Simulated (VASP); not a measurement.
```
CELL_PARAMETERS angstrom
      3.86375     0.00000     0.00000
      0.00000     3.86375     0.00000
      0.00000     0.00000     3.86375
ATOMIC_POSITIONS crystal
  Sr 0.00000 0.00000 0.00000
  V  0.50000 0.50000 0.50000
  O  0.50000 0.00000 0.50000
  O  0.00000 0.50000 0.50000
  O  0.50000 0.50000 0.00000
```

Calculation: PBE GGA, VASP's PBE PAW potentials (set 64) (plane waves; VASP). Numerical set-up: 600 eV cut-off, 12×12×12 Γ-centred mesh, first-order Methfessel-Paxton smearing of 0.10 eV, potentials Sr_sv V_sv O.

Each row applies one change to this cell, which was relaxed at other settings and keeps the small stress of the first row; at a fixed cut-off the stress holds a Pulay part, so it need not integrate to ΔE exactly. Stress is in GPa, positive when the cell is compressed.

```
change                                    ΔE (meV/atom)     σxx     σyy    σzz  largest shear component, with its sign (GPa)  largest force (eV/Å)
----------------------------------------  -------------  ------  ------  -----  --------------------------------------------  --------------------
none                                                0.0   -0.25   -0.25  -0.25                                          0.00                 0.000
biaxial strain of +0.5 % in the xy plane            0.7   -2.33   -2.33  -1.31                                          0.00                 0.000
biaxial strain of -0.5 % in the xy plane            0.9    1.98    1.98   0.87                                          0.00                 0.000
biaxial strain of +1.0 % in the xy plane            2.8   -4.30   -4.30  -2.33                                          0.00                 0.000
biaxial strain of -1.0 % in the xy plane            3.4    4.34    4.34   2.03                                          0.00                 0.000
biaxial strain of +1.5 % in the xy plane            6.4   -6.16   -6.16  -3.33                                          0.00                 0.000
biaxial strain of -1.5 % in the xy plane            7.7    6.86    6.86   3.26                                          0.00                 0.000
biaxial strain of +2.0 % in the xy plane           11.3   -7.88   -7.88  -4.28                                          0.00                 0.000
biaxial strain of -2.0 % in the xy plane           13.8    9.53    9.53   4.53                                          0.00                 0.000
biaxial strain of +2.5 % in the xy plane           17.5   -9.51   -9.51  -5.21                                          0.00                 0.000
biaxial strain of -2.5 % in the xy plane           21.9   12.35   12.35   5.85                                          0.00                 0.000
biaxial strain of +3.0 % in the xy plane           24.8  -11.03  -11.03  -6.09                                          0.00                 0.000
biaxial strain of -3.0 % in the xy plane           31.9   15.35   15.35   7.24                                          0.00                 0.000
```

Failed runs are left out, and for metals the shear rows, which the mesh's noise covers.

The compound is SrVO3 in the cubic perovskite structure. The run is not spin-polarised, so no magnetic state was tried. The electron count is odd and the run is not spin-polarised, which forces a metal.
